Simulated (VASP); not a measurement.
Input:

```
Te
1.0
    2.16431    -3.74870     0.00000
    2.16431     3.74870     0.00000
    0.00000     0.00000     5.96654
Te
3
Direct
  0.00000   0.28091   0.66667
  0.71909   0.71909   0.00000
  0.28091   0.00000   0.33333
```

Calculation: PBEsol GGA with spin-orbit coupling, VASP's PBE PAW potentials (set 64) (plane waves; VASP). Settings: 400 eV cut-off, 5×5×4 Γ-centred mesh, Gaussian smearing of 0.050 eV, potentials Te.

**Question.** The job: Te (trig), 3 atoms, PBEsol+SOC, static run followed by bands along nine high-symmetry lines (5 k-points per line), 400 eV, 5×5×4 Γ-centred mesh. Roughly how much core time does it take on a busy server core?

**Answer.** About 2 core-minutes (one run on a shared machine, a rough figure). It had 23 irreducible k-points on the mesh besides those on the lines, 26 bands, up to 3544 plane-wave coefficients per band (both spinor components) and 13 electronic steps.

The compound is Te in the trig structure. It was relaxed first, which changed the volume by -5 %.
